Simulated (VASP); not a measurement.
Given:

```yaml
crystal:
  lattice:
    - [0.00000, 2.47307, 2.49165]
    - [2.47694, 0.00000, 2.49165]
    - [2.47694, 2.47307, 0.00000]
  atoms:
    - { symbol: Pb, position: [0.00000, 0.00000, 0.00000] }
```

The numbers are results of PBE GGA, VASP's PBE PAW potentials (set 64) (plane waves; VASP 6.6.1), not measurements. Run with 400 eV cut-off, 11×11×11 Γ-centred mesh, first-order Methfessel-Paxton smearing of 0.10 eV, potentials Pb_d.

### Question
Give the stress tensor in GPa (positive for a compressed cell).

### Answer

```
1.91  0.00  0.00
0.00  1.97  0.00
0.00  0.00  1.67
```
The pressure is its mean diagonal, 1.85 GPa. The small differences between the diagonal entries should not be taken as converged: in a metal like lead they are sensitive to the k-mesh and smearing.

The compound is Pb in the fcc structure. The cell was not relaxed at this level, and the lattice is slightly strained from cubic to orthorhombic.
